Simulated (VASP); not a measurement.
Here is a VASP 6.6.1 calculation.

File INCAR:

```
SYSTEM = TaO2
  ALGO = Fast
  DIPOL = 0.5 0.5 0.500
  EDIFF = 1E-6
  ENCUT = 520
  GGA = PE
  IDIPOL = 3
  ISIF = 2
  ISMEAR = 0
  IVDW = 12
  LASPH = .TRUE.
  LCHARG = .FALSE.
  LDIPOL = .TRUE.
  LREAL = .FALSE.
  LWAVE = .FALSE.
  NBANDS = 18
  NELM = 100
  PREC = Accurate
  SIGMA = 0.1
```

KPOINTS

```
k-points
0
G
  9 9 1
  0 0 0
```

Contents of POSCAR:

```
TaO2
1.0
    3.0222872000      0.0000000000      0.0000000000
   -1.5111436000      2.6173774927      0.0000000000
    0.0000000000      0.0000000000     32.0000000000
Ta O
1 2
Direct
    0.0000000000      0.0000000000      0.5000000000
    0.3333333333      0.6666666667      0.5443342045
    0.3333333333      0.6666666667      0.4556657955
```

Potentials or basis: VASP PAW PBE potentials, release 64 (Ta_pv, O).

Run with:

```sh
$ cat potpaw_PBE.64/Ta_pv/POTCAR potpaw_PBE.64/O/POTCAR > POTCAR
$ mpirun -np 1 vasp_std > vasp.out
```

Task: Predict the dispersion energy per atom.

Result: -0.132 eV.

Task: What does it give for the largest force?

Result: 4.465 eV/Å.

Forces in eV/Å, atoms in the order of the input:
```
Ta   0.000  0.000  0.000
O    0.000  0.000 -4.465
O    0.000  0.000  4.465
```

Caveat: an odd number of electrons without spin polarisation forces a metal; a magnetic or distorted state may lie lower. The run has no spin-orbit coupling, so splittings on Ta are missing.

Run time: the PBE+D3(BJ) single point behind this (3 atoms in its input) took 97 s (wall time) on one MPI rank of Intel Xeon Platinum 8259CL (Skylake/Cascade Lake). The host was shared with other jobs, which can slow a run.
